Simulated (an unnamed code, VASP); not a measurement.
## RhN: VASP and the unnamed code over several settings

```
Rh N
1.0
     2.96283    0.00000    0.00000
    -1.48141    2.56588    0.00000
     0.00000    0.00000    2.89157
Rh N
1 1
Direct
  0.00000 0.00000 0.00000
  0.66667 0.33333 0.50000
```

The cell comes from a database or a generator and needn't be the stable form of this composition.

Single points on this cell with VASP 6.6.1 and the unnamed code. Each row is one pair of runs. Alike in all rows: k mesh: 7 × 7 × 7; smearing: gaussian, width 0.05 eV; VASP's potentials, cutoff: VASP PAW PBE potentials, release 64 (Rh_pv, N), 520 eV; the unnamed code's potentials, cutoff: unnamed-code PAW, 420 eV.

```tsv
level	spin	gap on the k mesh at the Fermi level (eV), VASP	gap on the k mesh at the Fermi level (eV), the unnamed code	pressure (GPa), VASP	pressure (GPa), the unnamed code	largest component of the traceless stress (GPa), VASP	largest component of the traceless stress (GPa), the unnamed code
PBE+U (Rh d U = 7 eV)	collinear, random start	none	none	-0.3	10.0	0.71	1.95
PBE+U (Rh d U = 7 eV)	collinear, ferromagnetic start	none	none	-15.2	11.0	0.55	3.65
PBE+U (Rh d U = 2 eV)	collinear, random start	none	none	-13.5	-11.3	1.82	1.19
```

Pressure (GPa): the two programs differ by at most 26.27; largest component of the traceless stress (GPa): the two programs differ by at most 3.099.

A gap of «none» marks a metal or a gap that the smearing closes.

In some rows the two programs ended in different magnetic states.

Caveats: the total moment is fixed, so each spin has its own Fermi level (some rows); the magnetic or orbital state may not be the lowest (unnamed code); the pressure holds a Pulay correction of +0.5 GPa for the finite cutoff (unnamed code); the thresholds are loose for stress (unnamed code); the starting moments weren't kept (unnamed code).

Wall times: PBE+U single point in the unnamed code (3 runs), 10 to 13 s each on 2 threads of Arm Neoverse V2. The hosts were shared with other jobs. The unnamed code was a development build.
